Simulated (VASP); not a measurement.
# TbO (Pm-3m) in VASP: a series of runs, part 2 of 2

VASP 6.6.1.

## 4. Single point, PBEsol+U, collinear spin, random start

The input, INCAR:

```
SYSTEM = TbO
PREC = Accurate ; ENCUT = 520
EDIFF = 1E-7 ; ISMEAR = 0
SIGMA = 0.05 ; LREAL = .False.
LASPH = .True. ; NELM = 150
ALGO = Normal ; ISIF = 2
LWAVE = .False. ; LCHARG = .False.
ISPIN = 2 ; MAGMOM = 3.61 0
LORBIT = 11 ; LMAXMIX = 6
LDAU = .True. ; LDAUTYPE = 2
LDAUL = 3 -1 ; LDAUU = 3 0
LDAUJ = 0 0 ; LDAUPRINT = 1
GGA = PS
```

The input, KPOINTS:

```
Automatic mesh
0
Gamma
  7 7 7
  0 0 0
```

The input, POSCAR:

```
TbO
1.0
    2.7838380500      0.0000000000      0.0000000000
    0.0000000000      2.7838380500      0.0000000000
    0.0000000000      0.0000000000      2.7838380500
Tb O
1 1
Direct
    0.0000000000      0.0000000000      0.0000000000
    0.5000000000      0.5000000000      0.5000000000
```

Potentials or basis: VASP PAW PBE potentials, release 64 (Tb, O).

The run is started by

```bash
cat potpaw_PBE.64/Tb/POTCAR potpaw_PBE.64/O/POTCAR > POTCAR
mpirun -np 1 vasp_std > vasp.out
```

OUTCAR:

```text
SYSTEM = TbO
   PREC = Accurate
   ENCUT = 520
   EDIFF = 1E-7
   ISMEAR = 0
   LREAL = .False.
   LASPH = .True.
   NELM = 150
   ISIF = 2
   ISPIN = 2
   LORBIT = 11
   GGA = PS

 ion  position               nearest neighbor table
   1  0.000  0.000  0.000-   2 2.41   2 2.41   2 2.41   2 2.41   2 2.41   2 2.41   2 2.41   2 2.41

   2  0.500  0.500  0.500-   1 2.41   1 2.41   1 2.41   1 2.41   1 2.41   1 2.41   1 2.41   1 2.41

  LATTYP: Found a simple cubic cell.
 ALAT       =     2.7838380500

  Lattice vectors:

 A1 = (   2.7838380500,   0.0000000000,   0.0000000000)
 A2 = (   0.0000000000,   2.7838380500,   0.0000000000)
 A3 = (   0.0000000000,   0.0000000000,   2.7838380500)

Analysis of symmetry for initial positions (statically):
=====================================================================
 Subroutine PRICEL returns:
 Original cell was already a primitive cell.

[... 663 lines left out ...]
      5     -12.2068      1.00000
      6       3.7328      1.00000
[... 397 lines left out ...]
      5     -11.6156      1.00000
      6      -0.5982      1.00000
[... 10 lines left out ...]
     17      14.5853      0.00000
     18      14.5853      0.00000

------------------------ aborting loop because EDIFF is reached ----------------------------------------

  FORCE on cell =-STRESS in cart. coord.  units (eV):
  Direction    XX          YY          ZZ          XY          YZ          ZX
  --------------------------------------------------------------------------------------
  -------------------------------------------------------------------------------------
  Total        4.8824213      4.8824213      4.8824213      0.0000000     -0.0000000     -0.0000000
  in kB      362.5884267    362.5884267    362.5884267      0.0000000     -0.0000000     -0.0000000
  external PRESSURE =     362.5884267 kB  Pullay stress =       0.0000000 kB

 VOLUME and BASIS-vectors are now :
 -----------------------------------------------------------------------------
  energy-cutoff  :      520.00
  volume of cell :       21.57
      direct lattice vectors                 reciprocal lattice vectors
     2.783838050  0.000000000  0.000000000     0.359216299  0.000000000  0.000000000
     0.000000000  2.783838050  0.000000000     0.000000000  0.359216299  0.000000000
     0.000000000  0.000000000  2.783838050     0.000000000  0.000000000  0.359216299

 POSITION                                       TOTAL-FORCE (eV/Angst)
 -----------------------------------------------------------------------------------
      0.00000      0.00000      0.00000         0.000000      0.000000      0.000000
      1.39192      1.39192      1.39192         0.000000      0.000000      0.000000
 -----------------------------------------------------------------------------------
    total drift:                                0.000000      0.000000     -0.000000

  FREE ENERGIE OF THE ION-ELECTRON SYSTEM (eV)
  ---------------------------------------------------
  free  energy   TOTEN  =       -18.1367578359 eV

  energy  without entropy=      -18.1283219677  energy(sigma->0) =      -18.13253990

 total charge

# of ion       s       p       d       f       tot
--------------------------------------------------
    1        2.032   5.650   0.901   8.127  16.710
    2        1.551   3.496   0.000   0.000   5.047
--------------------------------------------------
tot          3.583   9.146   0.901   8.127  21.757

 magnetization (x)

# of ion       s       p       d       f       tot
--------------------------------------------------
    1        0.002  -0.051   0.100   5.746   5.798
    2       -0.002   0.012   0.000   0.000   0.009
--------------------------------------------------
tot          0.000  -0.039   0.100   5.746   5.807
```

OSZICAR:

```text
N       E                     dE             d eps       ncg     rms          rms(c)
DAV:   1     0.137633704380E+03    0.13763E+03   -0.10023E+04  1800   0.722E+03
DAV:   2     0.370110495017E+01   -0.13393E+03   -0.12340E+03  1818   0.431E+02
DAV:   3    -0.131443818439E+02   -0.16845E+02   -0.15954E+02  2086   0.155E+02
[... 20 lines left out ...]
DAV:  24    -0.181367561713E+02    0.15521E-04   -0.67833E-05  2594   0.162E-01    0.143E-01
DAV:  25    -0.181367596523E+02   -0.34810E-05   -0.20800E-05  2672   0.542E-02    0.200E-01
DAV:  26    -0.181367585165E+02    0.11357E-05   -0.13367E-06  2134   0.491E-02    0.132E-01
DAV:  27    -0.181367579943E+02    0.52227E-06   -0.21603E-06  2296   0.183E-02    0.755E-02
DAV:  28    -0.181367578175E+02    0.17673E-06   -0.20638E-06  2336   0.305E-02    0.248E-02
DAV:  29    -0.181367578359E+02   -0.18365E-07   -0.42848E-07  1462   0.880E-03
   1 F= -.18136758E+02 E0= -.18132540E+02  d E =-.843587E-02  mag=     5.9804
```

stdout:

```text
POSCAR found type information on POSCAR TbO
 POSCAR found :  2 types and       2 ions
 scaLAPACK will be used
 -----------------------------------------------------------------------------
|                                                                             |
|                                                                             |
|     You enforced a specific xc type in the INCAR file but a different       |
|     I HOPE YOU KNOW WHAT YOU ARE DOING!                                     |
|                                                                             |
 -----------------------------------------------------------------------------

 LDA part: xc-table for (Slater+PW92), standard interpolation
 POSCAR, INCAR and KPOINTS ok, starting setup
 FFT: planning ... GRIDC
 FFT: planning ... GRID_SOFT
 FFT: planning ... GRID
 WAVECAR not read
 entering main loop
```

It took 26 s on 1 thread of Intel Xeon 6975P-C (Granite Rapids), shared host; peak memory 0.17 GiB.

What came out:

```yaml
Free_energy: -18.1368 eV
Pressure: 36.3 GPa
Band_gap_on_the_k_mesh: none (metal or under the smearing width)
Net_moment: 5.98 μB per cell
Site_moments: Tb +5.80; O +0.01 μB
Valence_electrons_inside_the_program's_atomic_spheres: Tb 16.71; O 5.05
```

Eigenvalues of the final occupation matrices:
| site | spin | trace | eigenvalues |
| --- | --- | --- | --- |
| site 1 f | 1 | 6.94 | 0.99 0.99 0.99 0.99 0.99 0.99 1.00 |
| site 1 f | 2 | 1.19 | 0.01 0.01 0.01 0.03 0.38 0.38 0.38 |

Caveat: the magnetic or orbital state may not be the lowest; the pressure on the cell as given is tens of GPa; the PAW data sets were made with another functional, which shifts forces and pressure a little; spin-orbit coupling is left out, which moves the levels of the heavy elements.

## 5. Single point, PBEsol+U, collinear spin, ferromagnetic start

The input, INCAR:

```
  PREC = Accurate
  ENCUT = 520
  EDIFF = 1E-7
  ISMEAR = 0
  SIGMA = 0.05
  LREAL = False
  LASPH = True
  NELM = 100
  ALGO = Normal
  ISIF = 2
  LWAVE = False
  LCHARG = False
  ISPIN = 2
  MAGMOM = 6 0
  LORBIT = 11
  NUPDOWN = 0
  LMAXMIX = 6
  LDAU = True
  LDAUTYPE = 2
  LDAUL = 3 -1
  LDAUU = 3 0
  LDAUJ = 0 0
  LDAUPRINT = 1
  GGA = PS
  NBANDS = 24
```

The input, KPOINTS:

```
Automatic mesh
0
Gamma
  7 7 7
```

POSCAR is that of step 4.

The run is started by

```bash
cat potpaw_PBE.64/Tb/POTCAR potpaw_PBE.64/O/POTCAR > POTCAR
mpirun -np 1 vasp_std > vasp.out
```

It took 32 s on 1 thread of Intel Xeon 6975P-C (Granite Rapids), shared host; peak memory 0.17 GiB.

Results (log left out):

```yaml
Free_energy: -13.9654 eV
Pressure: 37.8 GPa
Net_moment: 0.00 μB per cell
Site_moments: Tb -0.09; O +0.03 μB
Valence_electrons_inside_the_program's_atomic_spheres: Tb 16.75; O 5.05
```

Eigenvalues of the final occupation matrices:
```tsv
site	spin	trace	eigenvalues
site 1 f	1	4.06	0.04 0.04 0.04 0.98 0.98 0.98 1.00
site 1 f	2	4.28	0.03 0.43 0.43 0.43 0.99 0.99 0.99
```

Caveat: the magnetic or orbital state may not be the lowest; the moment is held away from its start; the pressure on the cell as given is tens of GPa; the PAW data sets were made with another functional, which shifts forces and pressure a little; spin-orbit coupling is left out, which moves the levels of the heavy elements; the total moment is fixed, so each spin has its own Fermi level.

## 6. Single point, PBEsol+U, non-collinear spin, random start, spin-orbit coupling

The input, INCAR:

```
PREC     = Accurate       # precision mode
ENCUT    = 520            # plane-wave cutoff, eV
EDIFF    = 1E-6           # SCF threshold, eV
ISMEAR   = 0              # smearing method
SIGMA    = 0.05           # smearing width, eV
LREAL    = False          # projectors in reciprocal space
LASPH    = True           # aspherical terms in the spheres
NELM     = 150            # most SCF steps
ALGO     = Normal         # electronic algorithm
ISIF     = 2              # what is computed and relaxed
LWAVE    = False          # write WAVECAR
LCHARG   = False          # write CHGCAR
LNONCOLLINEAR= True           # non-collinear magnetism
MAGMOM   = 1.882 2.441 0.697 0 0 0 # initial moments
LORBIT   = 11             # projections on sites
LSORBIT  = True           # spin-orbit coupling
GGA_COMPAT= False        
LORBMOM  = True         
LMAXMIX  = 6              # l up to which the mixer works
LDAU     = True           # DFT+U
LDAUTYPE = 2            
LDAUL    = 3 -1           # shell
LDAUU    = 3 0            # U, eV
LDAUJ    = 0 0          
LDAUPRINT= 1            
GGA      = PS             # functional
```

The input, KPOINTS:

```
regular mesh
0
Gamma
  7 7 7
```

POSCAR is that of step 5.

Potentials or basis: VASP PAW PBE potentials, release 64 (Tb, O).

The run is started by

```bash
cat potpaw_PBE.64/Tb/POTCAR potpaw_PBE.64/O/POTCAR > POTCAR
mpirun -np 1 vasp_ncl > vasp.out
```

OUTCAR:

```text
PREC = Accurate
   ENCUT = 520
   EDIFF = 1E-6
   ISMEAR = 0
   LREAL = False
   LASPH = True
   NELM = 150
   ISIF = 2
   LNONCOLLINEAR = True
   LORBIT = 11
   LSORBIT = True
   GGA = PS

 ion  position               nearest neighbor table
   1  0.000  0.000  0.000-   2 2.41   2 2.41   2 2.41   2 2.41   2 2.41   2 2.41   2 2.41   2 2.41

   2  0.500  0.500  0.500-   1 2.41   1 2.41   1 2.41   1 2.41   1 2.41   1 2.41   1 2.41   1 2.41

  LATTYP: Found a simple cubic cell.
 ALAT       =     2.7838380500

  Lattice vectors:

 A1 = (   2.7838380500,   0.0000000000,   0.0000000000)
 A2 = (   0.0000000000,   2.7838380500,   0.0000000000)
 A3 = (   0.0000000000,   0.0000000000,   2.7838380500)

Analysis of symmetry for initial positions (statically):
=====================================================================
 Subroutine PRICEL returns:
 Original cell was already a primitive cell.

 Routine SETGRP: Setting up the symmetry group for a
[... 1220 lines left out ...]
     0.0000000    -0.0049869     0.0000000    -0.0473126    -0.0050757    -0.0129016     0.0000000
     0.0000000     0.0000000    -0.0473126     0.0000000    -0.0487074     0.0000000     0.0000000
     0.0000000    -0.0091994    -0.0050757    -0.0487074     0.0000000    -0.0079417     0.0000000
    -0.0072772    -0.0241978    -0.0129016     0.0000000    -0.0079417     0.0000000    -0.0141962
    -0.0460297    -0.0058158     0.0000000     0.0000000     0.0000000    -0.0141962     0.0000000

 Ion:    2  E_soc:     -0.0003583
 l=   1
     0.0000000    -0.0000609    -0.0000558
    -0.0000609     0.0000000    -0.0000625
    -0.0000558    -0.0000625     0.0000000
 l=   2
     0.0000000     0.0000000     0.0000000     0.0000000     0.0000000
     0.0000000     0.0000000     0.0000000     0.0000000     0.0000000
     0.0000000     0.0000000     0.0000000     0.0000000     0.0000000
     0.0000000     0.0000000     0.0000000     0.0000000     0.0000000
     0.0000000     0.0000000     0.0000000     0.0000000     0.0000000
 l=   3
     0.0000000     0.0000000     0.0000000     0.0000000     0.0000000     0.0000000     0.0000000
     0.0000000     0.0000000     0.0000000     0.0000000     0.0000000     0.0000000     0.0000000
     0.0000000     0.0000000     0.0000000     0.0000000     0.0000000     0.0000000     0.0000000
     0.0000000     0.0000000     0.0000000     0.0000000     0.0000000     0.0000000     0.0000000
     0.0000000     0.0000000     0.0000000     0.0000000     0.0000000     0.0000000     0.0000000
     0.0000000     0.0000000     0.0000000     0.0000000     0.0000000     0.0000000     0.0000000
     0.0000000     0.0000000     0.0000000     0.0000000     0.0000000     0.0000000     0.0000000

 total charge

# of ion       s       p       d       f       tot
--------------------------------------------------
    1        2.034   5.677   0.957   8.050  16.718
    2        1.550   3.497   0.000   0.000   5.047
--------------------------------------------------
tot          3.584   9.175   0.957   8.050  21.765

 magnetization (x)

# of ion       s       p       d       f       tot
--------------------------------------------------
    1        0.003  -0.025   0.122   3.553   3.653
    2       -0.001  -0.001   0.000   0.000  -0.002
--------------------------------------------------
tot          0.002  -0.026   0.122   3.553   3.650

 magnetization (y)

# of ion       s       p       d       f       tot
--------------------------------------------------
    1        0.004  -0.031   0.151   4.445   4.569
    2       -0.001  -0.002   0.000   0.000  -0.003
--------------------------------------------------
tot          0.003  -0.033   0.151   4.445   4.566

 magnetization (z)

# of ion       s       p       d       f       tot
--------------------------------------------------
    1        0.001  -0.007   0.033   0.949   0.977
    2       -0.000  -0.000   0.000   0.000  -0.001
--------------------------------------------------
tot          0.001  -0.007   0.033   0.949   0.976
```

stdout:

```text
POSCAR found type information on POSCAR TbO
 POSCAR found :  2 types and       2 ions
 scaLAPACK will be used
 -----------------------------------------------------------------------------
|                                                                             |
|                                                                             |
|     You enforced a specific xc type in the INCAR file but a different       |
|     I HOPE YOU KNOW WHAT YOU ARE DOING!                                     |
|                                                                             |
 -----------------------------------------------------------------------------

 LDA part: xc-table for (Slater+PW92), standard interpolation
 POSCAR, INCAR and KPOINTS ok, starting setup
 FFT: planning ... GRIDC
 FFT: planning ... GRID_SOFT
 FFT: planning ... GRID
 WAVECAR not read
 entering main loop
```

Wall time 8.6 min (1 thread of Intel Xeon 6975P-C (Granite Rapids), shared host); peak memory 0.37 GiB.

What came out:

```
Free energy                                           : -19.6173 eV
Pressure                                              : 39.9 GPa
Net moment                                            : 6.16 μB per cell
Valence electrons inside the program's atomic spheres : Tb 16.72; O 5.05
```

Moments on the atoms (μB; x, y, z):
```
Tb  3.65 4.57 0.98
O   0.00 0.00 0.00
```

Caveat: the magnetic or orbital state may not be the lowest; the pressure on the cell as given is tens of GPa; the PAW data sets were made with another functional, which shifts forces and pressure a little. The state reached can hang on the start; a lower one may exist.

## 7. Summary

```tsv
spin	fixed moment (μB)	k mesh	supercell matrix	gap on the mesh (eV)	pressure (GPa)	moment (μB)
collinear, ferromagnetic start	-	7 × 7 × 7	-	none	36.2	5.98
collinear, antiferromagnetic start	-	7 × 7 × 4	[1, 0, 0, 0, 1, 0, 0, 0, 2]	none	39.1	0.00
collinear, random start	-	7 × 7 × 7	-	none	36.3	5.98
collinear, ferromagnetic start	0	7 × 7 × 7	-	-	37.8	0.00
non-collinear, random start, SOC	-	7 × 7 × 7	-	-	39.9	6.16
```

Alike in all rows: task single point; level PBEsol+U; potentials or basis VASP PAW PBE potentials, release 64 (Tb, O); Tb f U = 3 eV; cell as given; cutoff (eV) 520; smearing gaussian 0.05 eV.

Every run on the cell as given and a fine mesh finds a metal.

Caveats: the magnetic or orbital state may not be the lowest; the pressure on the cell as given is tens of GPa; the PAW data sets were made with another functional, which shifts forces and pressure a little; spin-orbit coupling is left out, which moves the levels of the heavy elements (some runs); the moment is held away from its start (some runs); the total moment is fixed, so each spin has its own Fermi level (some runs).

Absolute energies hang on the potentials; compare differences alone.
